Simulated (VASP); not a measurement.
All values below come from HSE06 screened hybrid, VASP's PBE PAW potentials (set 64) (plane waves; VASP 6.6.1).

VASP ran on this input, a computer-made amorphous SnO2 cell (not the rutile crystal), held fixed and sampled at Γ only. Forces of up to 0.95 eV/Å remain at this level.

KPOINTS:
```
Automatic mesh
0
Gamma
1 1 1
0 0 0
```

**INCAR**
```
LCHARG = F
HFSCREEN = 0.2
GGA = PE
ISYM = 0
PREC = Normal
EDIFF = 1E-5   # SCF stop (eV)
LHFCALC = T
LWAVE = F
ISMEAR = 0
SYSTEM = Sn24O48
ALGO = Normal
ENCUT = 500   # plane-wave cut-off (eV)
LASPH = T   # aspherical one-centre terms
NELM = 50   # most electronic steps
SIGMA = 0.05
NELMIN = 4
LORBIT = 11
LREAL = Auto   # projection in real space or not
LMAXMIX = 4
NEDOS = 601
AEXX = 0.25
PRECFOCK = Fast
```

File POSCAR:
```
Sn24O48
1
    9.9576540395    -0.1793749961    -0.0745301391
   -0.1757726305     9.7663453169    -0.4281975799
   -0.0748647868    -0.4368810445     9.9630136581
Sn O
24 48
Direct
  0.8556075123   0.9875673529   0.5136968205
  0.2364804579   0.3297933250   0.7778464161
  0.2202975705   0.9700507303   0.5960779824
  0.1076291874   0.9653056258   0.2837648069
  0.9680351644   0.8689344382   0.8308363377
  0.2445546002   0.6242695745   0.3258999722
  0.5885194359   0.6082526629   0.1921970273
  0.2284045936   0.6119814010   0.9997499585
  0.9271504675   0.6598551197   0.3646816619
  0.4924316940   0.6160610668   0.8218320999
  0.0294383985   0.3290917117   0.1108938970
  0.1982155468   0.0688960443   0.9619962553
  0.1089580612   0.2837752524   0.4220555737
  0.7740003979   0.3180319573   0.3640787807
  0.4397903223   0.9170357827   0.0813947314
  0.1364129468   0.6148342608   0.6675757905
  0.5801388956   0.2226308416   0.1031296273
  0.7578390377   0.6291239951   0.6330811093
  0.7654836355   0.9492898699   0.1273351303
  0.7254168470   0.3535389822   0.8354335691
  0.4512629903   0.4471720518   0.5163754113
  0.5166200432   0.8196009510   0.5173538997
  0.5474090116   0.1531562176   0.5968001438
  0.8600732680   0.6168303492   0.9942887559
  0.8257835190   0.5255324076   0.7979150459
  0.8082136506   0.6367798803   0.1953720980
  0.1692757897   0.8314255606   0.7385643163
  0.2897928426   0.4270529108   0.3827935455
  0.9644219614   0.3991699333   0.3016968468
  0.0948589523   0.6038574202   0.4682414057
  0.9055842310   0.1910469983   0.4625991021
  0.2151193564   0.1028568372   0.4369720466
  0.1859512518   0.1187847504   0.7516311445
  0.6002742072   0.8210706034   0.1852584867
  0.1429810020   0.5078247887   0.1470483339
  0.3928865485   0.2889364953   0.6373475226
  0.6320271706   0.4082399635   0.2219783345
  0.3774380491   0.6426956130   0.1726860917
  0.5970490895   0.4851093594   0.6819280648
  0.6197382168   0.0219690443   0.0172985321
  0.8956601910   0.9390720210   0.2808161684
  0.8772132913   0.9901144636   0.7113389898
  0.5651266811   0.2908823887   0.9240002064
  0.6337099091   0.5847268215   0.9823531082
  0.1253838131   0.5078439682   0.8337761306
  0.2279008808   0.9327328412   0.1198311892
  0.8118263719   0.5083884018   0.4705193043
  0.7922943404   0.7729322939   0.4784706594
  0.4268408343   0.9858153608   0.6300537584
  0.8075544841   0.8153441876   0.9577828024
  0.0019179978   0.0246158543   0.9784482726
  0.0472624837   0.9126928097   0.4833924315
  0.4152017850   0.1798061858   0.2107322629
  0.8711409424   0.3925621610   0.0018603960
  0.7218081487   0.2056584777   0.6893066151
  0.3666320302   0.4714216140   0.9010853347
  0.1249154176   0.3806329200   0.6102721179
  0.0459404528   0.7176774585   0.9743794489
  0.3785628945   0.7527012224   0.9376997960
  0.0947839619   0.1770426293   0.2253901022
  0.5329032263   0.6201243077   0.4124025251
  0.5853308800   0.2912617559   0.4539649926
  0.9470516100   0.7023605021   0.6868558884
  0.6442374358   0.9914106766   0.4877666441
  0.3891433602   0.0482967571   0.9411331783
  0.0899205343   0.7468130083   0.2622883499
  0.3190280060   0.8041195088   0.4480798984
  0.1724911177   0.2754956812   0.9724332210
  0.4651521084   0.0491579369   0.2570132759
  0.7584019574   0.1728973559   0.1981437558
  0.3500075460   0.5957227451   0.6498407410
  0.6013493959   0.7552286020   0.6957766994
```

POTCAR, in this order: Sn O (PBE.64 set). Program: vasp_gam. Read from the step before: WAVECAR.

The run wrote:

OUTCAR:
```
 ion  position               nearest neighbor table
   1  0.856  0.988  0.514-  42 1.98  52 2.09  64 2.12  31 2.14  48 2.17  41 2.37   4 3.42   9 3.51
                            23 3.59   5 3.64  22 3.70   3 3.73
   2  0.236  0.330  0.778-  33 2.10  57 2.10  45 2.13  36 2.13  56 2.15  68 2.16  16 3.27  12 3.29
                             8 3.39  21 3.63  10 3.71  13 3.74
   3  0.220  0.970  0.596-  33 2.07  52 2.08  49 2.08  27 2.10  32 2.14  67 2.35   4 3.29  22 3.42
                             5 3.63  23 3.66  16 3.68  12 3.70   1 3.73
   4  0.108  0.965  0.284-  46 2.05  41 2.12  66 2.13  52 2.19  32 2.19  60 2.21   3 3.29  13 3.29
                             1 3.42  12 3.57   9 3.59   6 3.70  19 3.72
   5  0.968  0.869  0.831-  42 1.98  51 2.04  63 2.08  50 2.13  27 2.25  58 2.29  12 3.15  24 3.23
                            16 3.36  18 3.53   3 3.63   1 3.64  19 3.65
   6  0.245  0.624  0.326-  38 2.05  30 2.09  66 2.11  28 2.12  67 2.15  35 2.24   9 3.22   8 3.25
                            21 3.40  16 3.60  22 3.67   7 3.70   4 3.70  13 3.76
   7  0.589  0.608  0.192-  37 2.06  34 2.09  44 2.14  38 2.15  26 2.20  61 2.27  24 3.37  15 3.66
                             6 3.70
   8  0.228  0.612  1.000-  35 2.04  45 2.10  59 2.13  58 2.14  56 2.17  38 2.25  10 3.19   6 3.25
                             2 3.39  16 3.43  11 3.61  15 3.62  24 3.67
   9  0.927  0.660  0.365-  26 2.04  48 2.06  30 2.07  66 2.12  47 2.19  29 2.61  52 2.86  18 3.21
                             6 3.22   1 3.51   4 3.59  14 3.62  16 3.71  24 3.73
  10  0.492  0.616  0.822-  59 2.07  56 2.07  39 2.12  44 2.17  72 2.20  71 2.20   8 3.19  18 3.27
                            21 3.35  20 3.53   2 3.71
  11  0.029  0.329  0.111-  54 2.05  68 2.05  35 2.05  60 2.07  29 2.09  13 3.26  12 3.35  24 3.60
                             8 3.61  14 3.62
  12  0.198  0.069  0.962-  65 1.93  51 2.00  68 2.04  46 2.17  33 2.20  15 3.15   5 3.15   2 3.29
                            11 3.35   4 3.57   3 3.70
...
```

File OSZICAR:
```
       N       E                     dE             d eps       ncg     rms          rms(c)
DAV:   1    -0.547126475736E+03   -0.54713E+03   -0.15393E+01   496   0.103E+01    0.434E+00
DAV:   2    -0.547260617040E+03   -0.13414E+00   -0.10744E+00   528   0.204E+00    0.298E+00
DAV:   3    -0.547146039501E+03    0.11458E+00   -0.12830E-01   536   0.687E-01    0.175E+00
DAV:   4    -0.547120306418E+03    0.25733E-01   -0.38144E-02   536   0.361E-01    0.103E+00
DAV:   5    -0.547111073791E+03    0.92326E-02   -0.72959E-03   536   0.204E-01    0.561E-01
DAV:   6    -0.547107916740E+03    0.31571E-02   -0.23855E-03   536   0.125E-01    0.301E-01
DAV:   7    -0.547106927030E+03    0.98971E-03   -0.69326E-04   536   0.722E-02    0.165E-01
DAV:   8    -0.547106614158E+03    0.31287E-03   -0.19291E-04   544   0.354E-02    0.938E-02
DAV:   9    -0.547106517377E+03    0.96782E-04   -0.62221E-05   472   0.206E-02    0.540E-02
DAV:  10    -0.547106490654E+03    0.26723E-04   -0.21984E-05   336   0.127E-02    0.311E-02
DAV:  11    -0.547106484204E+03    0.64500E-05   -0.83029E-06   280   0.798E-03
   1 F= -.54710648E+03 E0= -.54710648E+03  d E =-.171933E-14
```

OUTCAR:
```
------------------------ aborting loop because EDIFF is reached ----------------------------------------
  volume of cell :      966.66
      direct lattice vectors                 reciprocal lattice vectors
     9.957654039 -0.179374996 -0.074530139     0.100464748  0.001844789  0.000835814
    -0.175772630  9.766345317 -0.428197580     0.001882439  0.102624251  0.004514248
    -0.074864787 -0.436881044  9.963013658     0.000832450  0.004424459  0.100571506
 POSITION                                       TOTAL-FORCE (eV/Angst)
 -----------------------------------------------------------------------------------
      8.30780      9.26702      4.63133         0.089339     -0.182134      0.199788
      2.23859      2.83863      7.59085        -0.118090      0.064996      0.018767
      1.97851      9.17392      5.50694        -0.026548      0.046682      0.053473
      0.88082      9.28423      2.40579        -0.048015     -0.082813      0.027122
      9.42442      7.94970      7.83341        -0.179053      0.077402     -0.043635
      2.30106      5.91059      2.96141        -0.216903      0.059650     -0.139016
      5.73897      5.75087      1.61055         0.085560      0.049211     -0.118308
      2.09196      5.49908      9.68145        -0.036046     -0.225282     -0.050042
      9.08896      6.11874      3.28168        -0.060537      0.009019      0.046991
      4.73365      5.56929      7.88743        -0.124152     -0.200321      0.018338
      0.22699      3.16030      0.96173         0.290606      0.270474      0.208987
      1.88963      0.21703      9.54011         0.087358      0.191693     -0.072681
      1.00349      2.56751      4.07531        -0.021607     -0.105014     -0.037692
      7.62407      2.80811      3.43345         0.064957      0.066417     -0.085735
      4.21200      8.84164      0.38549         0.049291      0.481980     -0.163040
      1.20030      5.68856      6.37763        -0.119113     -0.004957     -0.020595
      5.72997      2.02517      0.88891        -0.022532     -0.183175      0.047870
      7.38832      5.73172      5.98152         0.243408     -0.081326     -0.036385
      7.44603      9.07815      0.80511        -0.288452     -0.049920     -0.104350
      7.09876      2.95768      8.11799        -0.164492     -0.020312     -0.133912
      4.37626      4.06070      4.91954        -0.019172     -0.099457      0.124026
      4.96153      7.68582      4.76495        -0.107607      0.150533      0.159824
      5.37931      1.13685      5.83955         0.132114      0.038488     -0.129964
      8.38145      5.43552      9.57789        -0.124302      0.167542     -0.106555
      8.07076      4.63581      7.66306        -0.415996     -0.110068      0.290573
      7.92136      5.98868      1.61359         0.080952     -0.041018     -0.099492
      1.48416      7.76696      6.98970        -0.277479      0.007451     -0.283699
      2.78193      3.95153      3.60932         0.055965      0.367739      0.294063
      9.51063      3.59363      2.76301        -0.011768     -0.471587     -0.107346
      0.80338      5.67590      4.39946        -0.007959      0.277571     -0.015367
      8.94928      1.50129      4.45958        -0.077158     -0.004491     -0.199614
      2.09129      0.77504      4.29348        -0.450574     -0.180529      0.083046
      1.77449      0.79836      7.42379         0.225110      0.061929      0.030405
      5.81913      7.83025      1.44941        -0.080007     -0.090904     -0.307163
      1.32348      4.86970      1.23694         0.109816      0.040018     -0.267418
      3.81373      2.47293      6.19690         0.087969      0.063916     -0.064301
      6.20513      3.77666      1.98966        -0.052131      0.063159     -0.159776
      3.63250      6.13364      1.41714        -0.132245     -0.150273      0.249364
      5.80889      4.33273      6.54184        -0.193124      0.410628      0.027126
      6.16598      0.09583      0.11675         0.090136     -0.039411      0.766370
      8.73259      8.88796      2.32891         0.004373      0.180409     -0.301438
      8.50770      9.20168      6.59774         0.224175     -0.459715     -0.295153
      5.50703      2.33581      9.03915         0.747503      0.013656      0.366490
      6.13394      5.16780      9.48959        -0.049991      0.117387      0.069405
      1.09684      4.57303      8.08012         0.590092      0.231615     -0.200516
      2.09644      9.01616      0.77750         0.059776      0.252104      0.146268
      7.95930      4.61391      4.40959        -0.111614      0.105701      0.081947
      7.71771      7.19757      4.37699         0.373962     -0.164649      0.034437
      4.02989      9.27599      5.82330        -0.012392      0.169319     -0.488197
      7.82633      7.39964      9.13309         0.402114     -0.034339      0.308243
     -0.05848     -0.18740      9.73761         0.628547     -0.264822     -0.456331
      0.27401      8.69401      4.42171         0.058390      0.369636     -0.017942
      4.08705      1.58951      1.99159         0.798572     -0.488829     -0.151834
      8.60538      3.67682     -0.21449         0.128581      0.082651      0.029040
      7.09976      1.57791      6.72571        -0.582159      0.403530      0.213039
      3.50047      4.14463      8.74834        -0.250304      0.408708     -0.378251
      1.13127      3.42837      5.90785         0.293393     -0.153933     -0.182596
      0.25836      6.57516      9.39702        -0.178493     -0.304420     -0.153654
      3.56709      6.87357      8.99180         0.107817     -0.392054      0.160763
      0.89583      1.61359      2.16269        -0.223928      0.229998      0.129279
      5.16659      5.78059      3.80352        -0.092319      0.201633      0.119038
      5.74334      2.54124      4.35452         0.125050      0.066944      0.257725
      9.25554      6.38954      6.47182        -0.054413      0.000035      0.214929
      6.20431      9.35380      4.38709        -0.017251     -0.107116      0.394868
      3.79601     -0.00928      9.32684        -0.664936     -0.233964      0.564205
      0.74449      7.16292      2.28670        -0.008689      0.019200      0.456286
      3.00188      7.60033      4.09613         0.312116     -0.229011      0.107676
      1.59638      2.23481      9.55754        -0.260119     -0.293017     -0.069484
      4.60394      0.28437      2.50491        -0.289017      0.262514     -0.718542
      7.50668      1.46597      1.84355        -0.376858      0.150378      0.122992
      3.33189      5.47135      6.19320        -0.033139     -0.229974      0.087382
      5.80319      6.96398      6.56383         0.033641     -0.553079     -0.350122
 -----------------------------------------------------------------------------------
    total drift:                               -0.041653      0.217117      0.142902
  FREE ENERGIE OF THE ION-ELECTRON SYSTEM (eV)
  ---------------------------------------------------
  free  energy   TOTEN  =      -547.1064842037 eV

  energy  without entropy=     -547.1064842037  energy(sigma->0) =     -547.10648420

  exchange ACFDT corr.  =         0.00000000  see jH, gK, PRB 81, 115126

 total charge

# of ion       s       p       d       tot
------------------------------------------
    1        1.076   1.573   0.643   3.293
    2        1.078   1.531   0.620   3.229
    3        1.084   1.573   0.652   3.310
    4        1.081   1.501   0.592   3.175
    5        1.096   1.652   0.702   3.449
    6        1.086   1.587   0.662   3.335
    7        1.084   1.487   0.597   3.168
    8        1.092   1.562   0.629   3.282
    9        1.095   1.540   0.617   3.252
   10        1.092   1.562   0.646   3.300
   11        1.116   1.625   0.662   3.403
   12        1.149   1.718   0.694   3.562
   13        1.102   1.448   0.564   3.113
   14        1.079   1.537   0.638   3.254
   15        1.095   1.580   0.653   3.327
   16        1.084   1.587   0.651   3.322
...
```
(Selected blocks of OUTCAR.)

OUTCAR:
```
 val. band max:        3.3104959109   @ k =   0.0000   0.0000   0.0000

 cond. band min:       5.9571192537   @ k =   0.0000   0.0000   0.0000


 Fermi energy:         3.5863071820

 k-point     1 :       0.0000    0.0000    0.0000
  band No.  band energies     occupation
      1     -19.3750      2.00000
      2     -18.4836      2.00000
      3     -17.9886      2.00000
      4     -17.8544      2.00000
      5     -17.8046      2.00000
      6     -17.6654      2.00000
      7     -17.6024      2.00000
      8     -17.5887      2.00000
      9     -17.3867      2.00000
     10     -17.3831      2.00000
     11     -17.3448      2.00000
     12     -17.2246      2.00000
     13     -17.1553      2.00000
     14     -17.1130      2.00000
     15     -17.0489      2.00000
     16     -17.0424      2.00000
     17     -16.9899      2.00000
     18     -16.8475      2.00000
     19     -16.8240      2.00000
     20     -16.7559      2.00000
     21     -16.6852      2.00000
     22     -16.6352      2.00000
     23     -16.6123      2.00000
     24     -16.5799      2.00000
     25     -16.5409      2.00000
     26     -16.5008      2.00000
     27     -16.4271      2.00000
     28     -16.3692      2.00000
     29     -16.3523      2.00000
     30     -16.2645      2.00000
     31     -16.2184      2.00000
     32     -16.1992      2.00000
     33     -16.1333      2.00000
     34     -16.0682      2.00000
     35     -16.0562      2.00000
     36     -16.0467      2.00000
     37     -15.9895      2.00000
     38     -15.9449      2.00000
     39     -15.9381      2.00000
     40     -15.9214      2.00000
     41     -15.8800      2.00000
     42     -15.7865      2.00000
     43     -15.7429      2.00000
     44     -15.6593      2.00000
     45     -15.5861      2.00000
     46     -15.1793      2.00000
     47     -15.0438      2.00000
     48     -12.8370      2.00000
     49      -6.0976      2.00000
     50      -5.7635      2.00000
     51      -5.6973      2.00000
...
```

Unless said otherwise, spin-orbit coupling is left out, though it shifts the bands of the heavy elements here.
